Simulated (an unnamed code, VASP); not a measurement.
# Rh (100): VASP beside the unnamed code

One calculation is typed for both programs; each brings its own data sets. How far apart do they land? Valence electrons are named where the data sets of a main pair hold unlike numbers.

Calculated with the unnamed code; plane waves, with VASP 6.6.1 beside it; PBEsol, PBE and PBEsol, spin-orbit coupling.

**1. The starting structure**

The cell holds 7 atoms: 7 Rh. Its edges and angles: a = 2.687 Å, b = 2.687 Å, c = 19.400 Å, α = 90.0°, β = 90.0°, γ = 90.0°. Vacuum lies along c.

**2. The unnamed code: single point, PBEsol**

The unnamed code runs on its default PAW (the set named soft_2) files.

A single point takes one fixed geometry, so differences don't come from the geometry; what else differs is listed under the comparison.

Input file input.yaml:

```yaml
crystal:
  lattice:
    - [2.6870057685, 0.0, 0.0]
    - [0.0, 2.6870057685, 0.0]
    - [0.0, 0.0, 19.4]
  atoms:
    - { symbol: Rh, position: [0.0, 0.0, 0.206185567] }
    - { symbol: Rh, position: [0.5, 0.5, 0.3041237113] }
    - { symbol: Rh, position: [0.0, 0.0, 0.4020618557] }
    - { symbol: Rh, position: [0.5, 0.5, 0.5] }
    - { symbol: Rh, position: [0.0, 0.0, 0.5979381443] }
    - { symbol: Rh, position: [0.5, 0.5, 0.6958762887] }
    - { symbol: Rh, position: [0.0, 0.0, 0.793814433] }
hamiltonian:
  xc: pbesol
  pseudopotentials: { kind: paw }
kpoints:
  mp_grid: { grid: [9, 9, 1] }
scf:
  occupations: { method: methfessel_paxton, width: 0.1 }
  n_extra_bands: 5
efield:
  axis: 3
  dipole_correction: true
  ramp_width: 0.04
output:
  forces: true
  eigenvalues: true
```

The run is started by

```console
$ dft run input.yaml --threads 4 --pin off --max-ram 9216MiB --backend cpu --events-out ev --progress --plain --runs-dir out
```

Numbers of over 12 decimals in the logs are rounded to 6 here.

The log of the run:

```text
scf.n_extra_bands = 5 over 60 filled bands (N_el = 119.0): the run solves 65 bands
Engine: dft, aarch64-unknown-linux-gnu
Pseudopotentials: kind: paw
Pseudopotential: Rh, paw, valence charge 17, recommended cutoff 420 eV (normal), Rh.paw
Functional definition: PBEsol
  exchange = pbesol_x
  correlation = pbesol_c
Crystal: 7 atoms, lattice volume = 140.068 Å³
Basis set: ecut = 420 eV, 2781 PW (Γ), exchange–correlation on 36×36×270 points (8 copies of the dense FFT grid, shifted against one another)
Bands: 65, of which v1, the nominal top of the filled ones, is band 60 counted from 1 (59 counted from 0)
Symmetry: 8 space group operations
k-points: 15 of 81
Non-local potential: Rh, projectors of the file, l = 0: 3, l = 1: 2, l = 2: 2, l = 3: 1
PAW form: soft (Blöchl's): semilocal exchange-correlation on the pseudo side does not see the compensation charge
PAW frozen core: Rh, regenerated for the run's functional, and the local potential with it (the file was generated under x = pbe(κ = 0.804, μ = 0.219515), c = pbe(β = 0.066725))
PAW one-centre angular grid: Rh, 590 points (default); XC on 64 Gauss nodes
Initial density: superposition of atomic densities (neutral atoms: chi_scale 0, normalization atom), corrected by the library's trained network
Initial wavefunctions: pseudopotential atomic-orbital guess
Functional: x = pbesol(κ = 0.804, μ = 0.123457), c = pbesol(β = 0.046)
SCF iter   1: F=—  HF=-44368.544809 eV  |F-HF|=—  |Δ(HF+E_count)|=         —  Δρ=1.16e-2  dr2=4.15e-1  ethr=1.77e-3  p=0.000 e·Å  D=1.35e-13 V/Å  ΔV_dip=-0.00 eV  dr2_dipole=1.23e-6  V_vac-E_F(+/−)=4.84/4.84 eV  ⟨swp⟩=6.3  Hψ=3776  notcnv=0
efield: sawtooth ramp at fractional position 0.9800 (placed from the atoms, in the widest stretch of the axis that holds none; the zero of the levels goes with the place), width 0.0400; the density the first Hamiltonian is built on has a dipole p = 0.000 e·Å; the dipole correction subtracts the counter field D = 1.35e-13 V/Å, which shifts the + side's vacuum level by -0.00 eV against the − side's; the planar-averaged density in the ramp window peaks in size at 1.3e-3 e/Å³
preconditioner: auto → LDOS  [metal: Δε(μ)=0.006 eV  Ē_g=3.670 eV  σ=0.100 eV  W_gap=0.05  n_scr=44 (ndim 8)  ℏωp=24.9 eV  f_vac=0.263  D(μ)=14.27/eV (n_scr^D=186)  β→1.0]
SCF iter   2: F=—  HF=-44368.540212 eV  |F-HF|=—  |Δ(HF+E_count)|=   4.60e-3  S|Δr|=    0.00e0  Δρ=1.08e-2  dr2=1.82e-1  ethr=3.49e-4  p=-0.000 e·Å  D=-2.30e-6 V/Å  ΔV_dip=0.00 eV  dr2_dipole=1.44e-6  V_vac-E_F(+/−)=5.07/5.08 eV  ⟨swp⟩=2.4  Hψ=1982  notcnv=0  defer=3
SCF iter   3: F=—  HF=-44368.509705 eV  |F-HF|=—  |Δ(HF+E_count)|=   3.05e-2  S|Δr|=    0.00e0  Δρ=1.74e-3  dr2=2.15e-2  ethr=1.53e-4  p=0.000 e·Å  D=7.90e-6 V/Å  ΔV_dip=-0.00 eV  dr2_dipole=4.66e-7  V_vac-E_F(+/−)=5.04/5.05 eV  ⟨swp⟩=2.0  Hψ=1512  notcnv=0  defer=3
SCF iter   4: F=—  HF=-44368.509426 eV  |F-HF|=—  |Δ(HF+E_count)|=   2.78e-4  S|Δr|=    0.00e0  Δρ=6.98e-4  dr2=4.35e-3  ethr=1.80e-5  p=0.000 e·Å  D=9.58e-6 V/Å  ΔV_dip=-0.00 eV  dr2_dipole=6.03e-8  V_vac-E_F(+/−)=5.10/5.10 eV  ⟨swp⟩=2.0  Hψ=1285  notcnv=0  defer=3
SCF iter   5: F=—  HF=-44368.509163 eV  |F-HF|=—  |Δ(HF+E_count)|=   2.63e-4  S|Δr|=    0.00e0  Δρ=3.55e-4  dr2=3.88e-4  ethr=3.65e-6  p=0.000 e·Å  D=7.47e-6 V/Å  ΔV_dip=-0.00 eV  dr2_dipole=4.51e-9  V_vac-E_F(+/−)=5.12/5.13 eV  ⟨swp⟩=2.0  Hψ=1362  notcnv=0  defer=3
SCF iter   6: F=—  HF=-44368.509167 eV  |F-HF|=—  |Δ(HF+E_count)|=   3.68e-6  S|Δr|=    0.00e0  Δρ=1.15e-4  dr2=3.01e-5  ethr=3.26e-7  p=0.000 e·Å  D=3.01e-6 V/Å  ΔV_dip=-0.00 eV  dr2_dipole=3.99e-12  V_vac-E_F(+/−)=5.13/5.14 eV  ⟨swp⟩=2.1  Hψ=1310  notcnv=0  defer=3
SCF iter   7: F=—  HF=-44368.508942 eV  |F-HF|=—  |Δ(HF+E_count)|=   2.24e-4  S|Δr|=    0.00e0  Δρ=5.54e-5  dr2=8.29e-6  ethr=2.53e-8  p=0.000 e·Å  D=1.20e-6 V/Å  ΔV_dip=-0.00 eV  dr2_dipole=1.15e-10  V_vac-E_F(+/−)=5.14/5.14 eV  ⟨swp⟩=2.0  Hψ=1317  notcnv=0  defer=3
SCF iter   8: F=—  HF=-44368.508942 eV  |F-HF|=—  |Δ(HF+E_count)|=   1.04e-7  S|Δr|=    0.00e0  Δρ=2.46e-5  dr2=1.53e-6  ethr=6.97e-9  p=0.000 e·Å  D=2.56e-7 V/Å  ΔV_dip=-0.00 eV  dr2_dipole=1.69e-10  V_vac-E_F(+/−)=5.14/5.15 eV  ⟨swp⟩=2.0  Hψ=1361  notcnv=0  defer=1
SCF iter   9: F=—  HF=-44368.508942 eV  |F-HF|=—  |Δ(HF+E_count)|=   8.34e-8  S|Δr|=    0.00e0  Δρ=9.65e-6  dr2=2.35e-7  ethr=1.29e-9  p=-0.000 e·Å  D=-7.88e-8 V/Å  ΔV_dip=0.00 eV  dr2_dipole=6.01e-11  V_vac-E_F(+/−)=5.14/5.15 eV  ⟨swp⟩=2.0  Hψ=1362  notcnv=0  defer=1
SCF iter  10: F=-44368.508942 eV  HF=-44368.508942 eV  |F-HF|=2.44e-8  |Δ(HF+E_count)|=   9.42e-9  S|Δr|=    0.00e0  Δρ=3.98e-6  dr2=3.30e-8  ethr=8.40e-11  p=-0.000 e·Å  D=-8.80e-8 V/Å  ΔV_dip=0.00 eV  dr2_dipole=7.61e-12  V_vac-E_F(+/−)=5.14/5.15 eV  ⟨swp⟩=6.5  Hψ=3853  notcnv=0
WARN: efield: at this solve's end the planar-averaged density reaches 1.56e-3 e/Å³ inside the ramp window [0.9285, 0.0715] (bound 1e-5 e/Å³); the window's nearer edge stands 2.61 Å from this solve's nearest atom along the axis. Its work functions, free energy, forces, stress, dipole, levels and responses can be off, and this figure does not tell by how much. The cell may have no vacuum along `efield.axis`. A short vacuum, a low `basis.ecutwfc` or `basis.ecutrho_ratio` and negative occupations (`scf.occupations.method`) can put density there. See the manual's quickstart, § The vacuum guard
SCF 1 converged in 10 iterations: F = -44368.508942 eV  dr2 = 3.30e-8
  greatest PAW one-centre occupation: 1.000 electrons in one spin orbital (limit 2), on the Rh atom at site 4 (counted from 0), in its partial waves of l = 0
SCF converged after 10 iterations
Stability not checked: this state was not tested for a lower state beside it, because cold or Methfessel-Paxton smearing, or corrected tetrahedra, fill the levels in a way that the test cannot read (fill_not_monotonic; see scf.lower_state_search)
Free energy (F): -44368.508942 eV
Harris-Foulkes:  -44368.508942 eV  (|F-HF|=2.44e-8)
Internal energy: -44368.501544 eV  (E = F + TS)
E sigma→0 (E₀):  -44368.507093 eV
Entropy (-TS):   -0.007399 eV (-1.057 meV/atom)
Fermi energy:    13.662238 eV
Dipole field:    D = 0.000004 V/Å  (p = 0.000003 e·Å, saw-weighted, corrected)
Work function:   Φ+ = 5.1394 eV (in doubt: plateau slope 1.6e-1 eV/Å)   Φ− = 5.1471 eV (in doubt: plateau slope 1.1e-1 eV/Å)
Levels:          The Fermi level and band energies are counted from a zero that moves with the ramp; work functions are not
Vacuum region:   at the solve's end the planar-averaged density reaches 1.56e-3 e/Å³ inside the ramp window [0.9285, 0.0715] (bound 1e-5 e/Å³)
--- Per-component energies (eV) ---
  E_band       = -1607.750318
  E_kinetic    = 4006.862286
  E_local      = -69297.174014  (includes V_loc(G=0)·N_el)
  E_nonlocal   = 2499.093269
  E_hartree    = 32513.200348
  E_xc         = -1539.205979
  E_vxc        = -1938.920541  (∫ρ·V_xc dr)
  E_paw        = -24668.369959  (= ΣΔE_a)
  E_vpaw       = -1904.021425  (= ΣTr[D̂ρ^β])
  E_aug_tail   = 0.005682  (compensation charges beyond the density's cutoff)
  E_efield     = 0.000000  (sawtooth field / dipole correction)
  E_vefield    = 0.000000  (∫n·V_field dr)
  E_ewald      = 12115.153425
  E_core_change = 1.933398  (= ΣΔE_core)
  E_smearing   = -0.007399  (= −TS)
  E_closure    = -0.000000  (closes the sum)
  Σ components = -44368.508942   (vs F -44368.508942, Δ=0.00e0)
--- Forces (eV/Å), atoms counted from 1 ---
  atom   1  Rh     0.00000000     0.00000000     0.82761651
  atom   2  Rh    -0.00000000     0.00000000    -0.54341279
  atom   3  Rh     0.00000000     0.00000000    -0.08064367
  atom   4  Rh     0.00000000     0.00000000     0.00000015
  atom   5  Rh     0.00000000     0.00000000     0.08064350
  atom   6  Rh     0.00000000     0.00000000     0.54341269
  atom   7  Rh    -0.00000000     0.00000000    -0.82761728
  max |Σ_I F_I| component: 8.86e-7 eV/Å
--- Band table (eV; the first three rows and the last of 15) ---
  k-point 0: bands = [... 56 lower, 12.9734, 13.2967, 13.4333, 13.4333, 13.6468, 13.9911, 14.1405, 14.1405, ... 1 higher]
  k-point 1: bands = [... 56 lower, 12.8272, 13.0709, 13.1106, 13.3195, 13.4964, 13.6255, 13.8458, 13.8717, ... 1 higher]
  k-point 2: bands = [... 56 lower, 12.8018, 12.8338, 12.9083, 12.9473, 13.3958, 13.5786, 13.5787, 13.9447, ... 1 higher]
  k-point 14: bands = [... 56 lower, 14.2011, 14.4637, 14.4778, 14.4893, 14.5110, 14.9257, 14.9673, 16.9063, ... 1 higher]
```

The job ended after 4.1 s (4 threads of Arm Neoverse V1, shared host; peak memory 0.55 GiB).

**3. VASP: single point, PBEsol**

The same cell, functional, mesh and smearing now go to VASP, with its own data sets.

Lines of VASP's logs that name or quote its potential files are left out.

Input file INCAR:

```
SYSTEM = Rh
PREC = Normal
ENCUT = 350
EDIFF = 1E-06
NELM = 120
ISMEAR = 1
SIGMA = 0.1
LREAL = .FALSE.
ALGO = Normal
GGA = PS
NBANDS = 39
LORBIT = 11
LWAVE = .FALSE.
LCHARG = .FALSE.
KPAR = 4
IDIPOL = 3
LDIPOL = .TRUE.
DIPOL = 0.5 0.5 0.5
LVHAR = .TRUE.
LVACPOTAV = .TRUE.
```

Input file POSCAR:

```
Rh
1.0
    2.6870057685      0.0000000000      0.0000000000
    0.0000000000      2.6870057685      0.0000000000
    0.0000000000      0.0000000000     19.4000000000
Rh
7
Direct
    0.0000000000      0.0000000000      0.2061855670
    0.5000000000      0.5000000000      0.3041237113
    0.0000000000      0.0000000000      0.4020618557
    0.5000000000      0.5000000000      0.5000000000
    0.0000000000      0.0000000000      0.5979381443
    0.5000000000      0.5000000000      0.6958762887
    0.0000000000      0.0000000000      0.7938144330
```

Input file KPOINTS:

```
Automatic mesh
0
Gamma
9 9 1
0 0 0
```

Potentials, in the order of the species: Rh (PBE family, release 64).

The run is started by

```console
$ mpirun -np 4 vasp_std
```

The log of the run:

```text
[banner, memory and clock lines left out]
running    4 mpi-ranks, on    1 nodes
 distrk:  each k-point on    1 cores,    4 groups
 distr:  one band on    1 cores,    1 groups

 POSCAR found type information on POSCAR Rh
 POSCAR found :  1 types and       7 ions
|                                                                             |
|               ----> ADVICE to this user running VASP <----                  |
|                                                                             |
|     You enforced a specific xc type in the INCAR file but a different       |
|     [... a line on the potential file left out ...]
|     I HOPE YOU KNOW WHAT YOU ARE DOING!                                     |
|                                                                             |

 LDA part: xc-table for (Slater+PW92), standard interpolation
 POSCAR, INCAR and KPOINTS ok, starting setup
 FFT: planning ... GRIDC
 FFT: planning ... GRID_SOFT
 FFT: planning ... GRID
 WAVECAR not read
 entering main loop
       N       E                     dE             d eps       ncg     rms          rms(c)
DAV:   1     0.318467207624E+03    0.31847E+03   -0.24250E+04  1178   0.110E+03
DAV:   2    -0.421821674807E+02   -0.36065E+03   -0.33789E+03  1296   0.279E+02
DAV:   3    -0.580852768156E+02   -0.15903E+02   -0.14931E+02  1671   0.540E+01
DAV:   4    -0.586491648339E+02   -0.56389E+00   -0.54768E+00  1402   0.926E+00
DAV:   5    -0.586733769549E+02   -0.24212E-01   -0.23701E-01  1595   0.187E+00    0.275E+01
DAV:   6    -0.551772113300E+02    0.34962E+01   -0.13402E+01  1389   0.211E+01    0.112E+01
DAV:   7    -0.918541214557E+02   -0.36677E+02   -0.11515E+02  1691   0.869E+01    0.503E+01
DAV:   8    -0.586289217270E+02    0.33225E+02   -0.43102E+01  1632   0.325E+01    0.209E+01
DAV:   9    -0.555443516451E+02    0.30846E+01   -0.10748E+01  1510   0.199E+01    0.129E+01
DAV:  10    -0.546847881563E+02    0.85956E+00   -0.11655E+01  1551   0.161E+01    0.598E+00
DAV:  11    -0.545226943672E+02    0.16209E+00   -0.61195E-01  1342   0.583E+00    0.399E+00
DAV:  12    -0.543662136640E+02    0.15648E+00   -0.46828E-01  1520   0.456E+00    0.858E-01
DAV:  13    -0.543618454111E+02    0.43683E-02   -0.23929E-02  1281   0.904E-01    0.539E-01
DAV:  14    -0.543662923091E+02   -0.44469E-02   -0.12255E-02  1635   0.725E-01    0.826E-01
DAV:  15    -0.543611743868E+02    0.51179E-02   -0.96801E-03  1544   0.663E-01    0.220E-01
DAV:  16    -0.543610364207E+02    0.13797E-03   -0.72597E-04  1621   0.149E-01    0.108E-01
DAV:  17    -0.543614388653E+02   -0.40244E-03   -0.70035E-04  1474   0.147E-01    0.476E-02
DAV:  18    -0.543616674202E+02   -0.22855E-03   -0.11027E-04  1207   0.614E-02    0.187E-02
DAV:  19    -0.543617712452E+02   -0.10383E-03   -0.86759E-05  1327   0.480E-02    0.452E-02
DAV:  20    -0.543617566909E+02    0.14554E-04   -0.19487E-05  1279   0.269E-02    0.240E-02
DAV:  21    -0.543617508760E+02    0.58149E-05   -0.11647E-05  1080   0.211E-02    0.464E-03
DAV:  22    -0.543617510695E+02   -0.19352E-06   -0.63599E-07   606   0.494E-03
|                                                                             |
|           W    W    AA    RRRRR   N    N  II  N    N   GGGG   !!!           |
|           W    W   A  A   R    R  NN   N  II  NN   N  G    G  !!!           |
|           W    W  A    A  R    R  N N  N  II  N N  N  G       !!!           |
|           W WW W  AAAAAA  RRRRR   N  N N  II  N  N N  G  GGG   !            |
|           WW  WW  A    A  R   R   N   NN  II  N   NN  G    G                |
|           W    W  A    A  R    R  N    N  II  N    N   GGGG   !!!           |
|                                                                             |
|     Did not find any points to average over, which means that no vacuum     |
|     field-free region was found. Please increase the size of  your cell     |
|     in the dimension of the dipole correction to obtain accurate            |
|     workfunction values.                                                    |
|                                                                             |

   1 F= -.54361751E+02 E0= -.54359231E+02  d E =-.755943E-02
|                                                                             |
|           W    W    AA    RRRRR   N    N  II  N    N   GGGG   !!!           |
|           W    W   A  A   R    R  NN   N  II  NN   N  G    G  !!!           |
|           W    W  A    A  R    R  N N  N  II  N N  N  G       !!!           |
|           W WW W  AAAAAA  RRRRR   N  N N  II  N  N N  G  GGG   !            |
|           WW  WW  A    A  R   R   N   NN  II  N   NN  G    G                |
|           W    W  A    A  R    R  N    N  II  N    N   GGGG   !!!           |
|                                                                             |
|     Did not find any points to average over, which means that no vacuum     |
|     field-free region was found. Please increase the size of  your cell     |
|     in the dimension of the dipole correction to obtain accurate            |
|     workfunction values.                                                    |
|                                                                             |
```

From OUTCAR (step 3):

```text
ion  position               nearest neighbor table
   1  0.000  0.000  0.206-   2 2.69   2 2.69   2 2.69   2 2.69
   2  0.500  0.500  0.304-   1 2.69   1 2.69   1 2.69   1 2.69   3 2.69   3 2.69   3 2.69   3 2.69

  LATTYP: Found a simple tetragonal cell.
 ALAT       =     2.6870057685
 C/A-ratio  =     7.2199323974

 Subroutine GETGRP returns: Found 16 space group operations
 (whereof 16 operations were pure point group operations)

The static configuration has the point symmetry D_4h.

 Found     15 irreducible k-points:

   k-points           NKPTS =     15   k-points in BZ     NKDIM =     15   number of bands    NBANDS=     39

   dimension x,y,z NGX =    12 NGY =   12 NGZ =   90
   dimension x,y,z NGXF=    24 NGYF=   24 NGZF=  180

   ENCUT  =  350.0 eV  25.72 Ry    5.07 a.u.   4.10  4.10 29.59*2*pi/ulx,y,z

   NELECT =      63.0000    total number of electrons

 k-points in reciprocal lattice and weights: Automatic mesh
   0.00000000  0.00000000  0.00000000       0.012
   0.11111111  0.00000000  0.00000000       0.049
   0.22222222  0.00000000  0.00000000       0.049
   0.33333333  0.00000000  0.00000000       0.049
   0.44444444  0.00000000  0.00000000       0.049
   0.11111111  0.11111111  0.00000000       0.049
   0.22222222  0.11111111  0.00000000       0.099
   0.33333333  0.11111111  0.00000000       0.099
   0.44444444  0.11111111  0.00000000       0.099
[...]
0.44444444  0.33333333  0.00000000       0.099
   0.44444444  0.44444444  0.00000000       0.049

 dipolmoment           0.000000      0.000000     -0.000000 electrons x Angstroem

 average (electrostatic) potential at core
       1 -66.4548       2 -67.0826       3 -67.1083       4 -67.0590       5 -67.1083
       6 -67.0826       7 -66.4548

 E-fermi :   6.3376

 k-point     1 :       0.0000    0.0000    0.0000
  band No.  band energies     occupation
    ...
     29       5.6537      2.00000
     30       5.9743      2.00000
     31       6.1061      2.00510
     32       6.1061      2.00510
     33       6.3235      1.23606
     34       6.6666     -0.00003
     35       6.8108     -0.00000
     36       6.8108     -0.00000
     37       6.8304     -0.00000
     38       6.9259     -0.00000
    ...

 k-point     2 :       0.1111    0.0000    0.0000
  band No.  band energies     occupation
    ...
     30       5.7492      2.00000
     31       5.7871      2.00000
     32       5.9946      2.00001
     33       6.1702      2.03943
     34       6.3019      1.56262
     35       6.5184     -0.02822
     36       6.5480     -0.01124
     37       6.7491     -0.00000
     38       6.7910     -0.00000
     39       7.0624     -0.00000

 k-point     3 :       0.2222    0.0000    0.0000
  band No.  band energies     occupation
    ...
     31       5.5875      2.00000
     32       5.6232      2.00000
     33       6.0706      2.00105
     34       6.2530      2.00144
     35       6.2555      1.99046
     36       6.6186     -0.00052
     37       6.9470     -0.00000
     38       6.9988     -0.00000
     39       7.0955     -0.00000

  Total       -7.2180297     -7.2180297     -5.9836657      0.0000000      0.0000000      0.0000000
  in kB      -82.5639224    -82.5639224    -68.4445664      0.0000000      0.0000000      0.0000000
  external PRESSURE =     -77.8574704 kB  Pullay stress =       0.0000000 kB

  energy-cutoff  :      350.00
  volume of cell :      140.07
      direct lattice vectors                 reciprocal lattice vectors
     2.687005769  0.000000000  0.000000000     0.372161464  0.000000000  0.000000000
     0.000000000  2.687005769  0.000000000     0.000000000  0.372161464  0.000000000
     0.000000000  0.000000000 19.400000000     0.000000000  0.000000000  0.051546392

 POSITION                                       TOTAL-FORCE (eV/Angst)
 -----------------------------------------------------------------------------------
      0.00000      0.00000      4.00000         0.000000      0.000000      0.876402
      1.34350      1.34350      5.90000         0.000000      0.000000     -0.538563
      0.00000      0.00000      7.80000         0.000000     -0.000000     -0.084120
      1.34350      1.34350      9.70000         0.000000      0.000000      0.000000
      0.00000      0.00000     11.60000         0.000000     -0.000000      0.084120
      1.34350      1.34350     13.50000         0.000000      0.000000      0.538563
      0.00000      0.00000     15.40000         0.000000      0.000000     -0.876402
 -----------------------------------------------------------------------------------
    total drift:                                0.000000      0.000000     -0.000000

  FREE ENERGIE OF THE ION-ELECTRON SYSTEM (eV)
  ---------------------------------------------------
  free  energy   TOTEN  =       -54.3617510695 eV

  energy  without entropy=      -54.3541916408  energy(sigma->0) =      -54.35923126

 total charge
# of ion       s       p       d       tot
------------------------------------------
    1        0.445   0.380   7.368   8.193
    2        0.487   0.586   7.335   8.408
    3        0.495   0.590   7.348   8.433
    4        0.492   0.589   7.358   8.439
    5        0.495   0.590   7.348   8.433
    6        0.487   0.586   7.335   8.408
    7        0.445   0.380   7.368   8.193
--------------------------------------------------
tot          3.346   3.701  51.461  58.508

[... 3 further parts left out ...]
```

This run has no spin polarisation. Its electron count is odd, so without a moment it is a metal by construction.

(Continued in part 2 of 2.)

[Lines on the potential files, build, host, timing and source positions are cut from VASP's logs without a mark.]

[Logs are printed without paths, hosts, clocks, repeated set-up lines and the standing remarks that a program may print on its own settings, such as how far it seeks lower states.]

[Hosts, paths, dates, database ids (printed as entryN), source tags and the programs' standing remarks are cut or masked in the printed files.]

[VASP runs that did not converge can be left out without a line of their own.]
